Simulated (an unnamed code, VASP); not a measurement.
# Be2GeN2: VASP beside the unnamed code

```
Be Ge N
1.0
     3.15726    0.00000    0.00000
     0.00000    3.15726    0.00000
     0.00000    0.00000    4.46504
Be Ge N
2 1 2
Direct
  0.00000 0.00000 0.50000
  0.50000 0.50000 0.00000
  0.00000 0.00000 0.00000
  0.50000 0.00000 0.75000
  0.00000 0.50000 0.25000
```

Change from the starting cell: ordered mixture with vacancies on the cation sites of antifluorite (P-4m2, No. 115).

Alike in both runs: task relaxation of cell and atoms; functional PBE; k mesh 6 × 6 × 4; occupations gaussian, width 0.1 eV; no spin polarisation.

```csv
,VASP,unnamed code
version,VASP 6.6.1,unnamed code
potentials or method,"VASP PAW PBE potentials, release 64 (Be, Ge_d, N)","scalar-relativistic, plane waves, PAW"
plane-wave cutoff (eV),600,420
valence electrons in the cell,28,28
```

```csv
,VASP,unnamed code,unnamed code less VASP
"gap on the k mesh at the Fermi level, each at its own relaxed structure (eV)",none,none,-
relaxed volume (Å³/atom),11.05,11.07,+0.022
relaxed cell length with the largest relative difference (Å),3.566,3.569,+0.0029
energy change over the relaxation (meV/atom),-285,-284,+1.1
```

A gap of «none» marks a metal or a gap that the smearing closes.

Caveats: the volume moved by over 15 % (VASP).

Time and hardware:

|  | VASP | unnamed code |
| --- | --- | --- |
| wall time | not given | 27 s |
| run on | 1 core | 1 thread |
| processor | Intel Xeon 6975P-C (Granite Rapids) | Arm Neoverse V2 |
| launch command | `mpirun -np 1 vasp_std > vasp.out` | `dft run input.yaml --threads 1 --pin off --max-ram 2048MiB --backend cpu --events-out ev --progress --plain --runs-dir out` |

Each time is that of a single run on a host shared with other jobs, which can slow it. The unnamed code's time covers its whole relaxation, of 10 steps. The unnamed code was a development build. These times show the scale of the cost.
